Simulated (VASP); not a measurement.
VASP runs on Sb$_{2}$Te$_{3}$ (space group R-3m) share one base input (PBE GGA, plane waves, VASP's PBE PAW potentials (set 64)) and change the settings named in each case.

### KPOINTS
```
Regular mesh
0
Gamma
  4 4 4
```

**POSCAR**
```
Sb2Te3
10.6983980
  0.2031593889   0.1172941033   1.0000000000
 -0.2031593889   0.1172941033   1.0000000000
  0.0000000000  -0.2345882066   1.0000000000
Sb Te
2 3
Cartesian
  0.0000000000  -0.0000000000   1.8126000000
  0.0000000000  -0.0000000000   1.1874000000
 -0.0000000000   0.0000000000   2.3476290000
 -0.0000000000   0.0000000000   0.6523710000
  0.0000000000   0.0000000000   0.0000000000
```

INCAR:
```
# general
SYSTEM =Sb2Te3
PREC   =Accurate
ENCUT  =300
LREAL  =.FALSE.
LASPH  =.TRUE.

# electronic loop
EDIFF  =1E-6
NELM   =100
ALGO   =Normal
LMAXMIX=4

# smearing
ISMEAR =0
SIGMA  =0.2

# functional
GGA    =PE

# ions
ISIF   =2

# output
LWAVE  =.FALSE.
LCHARG =.FALSE.
```

POTCAR, in this order: Sb Te (PBE.64 set). Program: vasp_std.

```json
[
 {"change": "base run", "E(σ→0) (eV/atom)": "-3.6761", "pressure (GPa)": "-0.79", "largest force (eV/Å)": "0.156", "−TS (eV)": "-0.0036"},
 {"change": "GGA = PS", "E(σ→0) (eV/atom)": "-4.0399", "pressure (GPa)": "-2.92", "largest force (eV/Å)": "0.282", "−TS (eV)": "-0.0045"},
 {"change": "GGA_COMPAT = .FALSE., LNONCOLLINEAR = .TRUE., LSORBIT = .TRUE., MAGMOM = 0.0 0.0 0.0 0.0 0.0 0.0 0.0 0.0 0.0 0.0 0.0 0.0 0.0 0.0 0.0, program vasp_ncl", "E(σ→0) (eV/atom)": "-3.7616", "pressure (GPa)": "…", "largest force (eV/Å)": "0.135", "−TS (eV)": "…"},
 {"change": "KPOINTS 5×5×5 Γ-centred mesh", "E(σ→0) (eV/atom)": "-3.6743", "pressure (GPa)": "-0.73", "largest force (eV/Å)": "0.093", "−TS (eV)": "-0.0025"}
]
```

### Question
Complete the blanks.

### Answer

- GGA_COMPAT = .FALSE., LNONCOLLINEAR = .TRUE., LSORBIT = .TRUE., MAGMOM = 0.0 0.0 0.0 0.0 0.0 0.0 0.0 0.0 0.0 0.0 0.0 0.0 0.0 0.0 0.0, program vasp_ncl, pressure (GPa): -0.66
- GGA_COMPAT = .FALSE., LNONCOLLINEAR = .TRUE., LSORBIT = .TRUE., MAGMOM = 0.0 0.0 0.0 0.0 0.0 0.0 0.0 0.0 0.0 0.0 0.0 0.0 0.0 0.0 0.0, program vasp_ncl, −TS (eV): -0.0120

The largest force is not converged on the 4×4×4 mesh: going to 5×5×5 moves it by more than spin-orbit coupling does. Energies of different potentials or functionals have different zeros. Unless said otherwise, spin-orbit coupling is left out, though it shifts the bands of the heavy elements here.

Left out are runs that ran out of time, are held back, or changed the cell or the kind of run, fixed moments of cells without a moment, rows past the twelfth, gaps on odd meshes, pressures of charged cells and columns that move by less than the noise.

The structure comes from a computed database's Sb2Te3 entry; how it stands against other phases isn't given here. The cell was not relaxed at this level, forces remain on its atoms, its lattice was scaled by up to 2.5 %.
